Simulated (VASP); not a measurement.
# From an unnamed-code input to VASP: ZnSe (distorted rocksalt)

Unnamed-code input

```yaml
crystal:
  lattice:
    - [-0.0144, 2.8193, 2.7197]
    - [2.7237, 0.0898, 2.6155]
    - [2.7291, 2.7205, 0.0844]
  atoms:
    - { symbol: Zn, position: [0.9929, 0.0121, 0.9928] }
    - { symbol: Se, position: [0.5834, 0.479, 0.4624] }
kpoints:
  mp_grid: { grid: [6, 8, 8] }
hamiltonian:
  xc: pbesol
scf:
  occupations: { method: fermi_dirac, width: 0.02 }
  n_extra_bands: 4
output:
  forces: true
  stress: true
  eigenvalues: true
```

Question: Translate this input to VASP.

Answer: 

INCAR

```
SIGMA = 0.02
LREAL = .FALSE.
LASPH = .TRUE.
GGA = PS
NSW = 0
NBANDS = 16
ISIF = 2
NELM = 120
PREC = Accurate
IBRION = -1
ISMEAR = -1
LWAVE = .FALSE.
LCHARG = .FALSE.
ENCUT = 520
EDIFF = 1E-7
```

KPOINTS

```
KPOINTS created by Atomic Simulation Environment
0
Gamma
6 8 8
0 0 0
```

POSCAR

```
Zn Se
 1.0000000000000000
    -0.0144000000000000    2.8193000000000001    2.7197000000000000
     2.7237000000000000    0.0898000000000000    2.6154999999999999
     2.7290999999999999    2.7204999999999999    0.0844000000000000
 Zn  Se
   1   1
Cartesian
  2.7281094900000000  5.5012819500000001  2.8158300000000005
  2.5581871800000000  2.9457530200000002  2.8785240399999998
```

VASP ran with the recommended PBE PAW datasets (18 valence electrons in the cell). Other inputs would serve too.

|  | unnamed code | VASP |
| --- | --- | --- |
| gap between bands v and c on the k mesh | -1.19 eV (bands overlap: a metal) | -1.20 eV (bands overlap: a metal) |
| least direct gap on the k mesh | 0.67 eV | 0.66 eV |
| pressure | -2.3 GPa | -2.1 GPa |
| largest force | 0.24 eV/Å | 0.25 eV/Å |

Each program uses its own PAW datasets. VASP's cell holds 18 valence electrons and the unnamed code's 28. The unnamed code's stress includes a Pulay correction; VASP's doesn't.
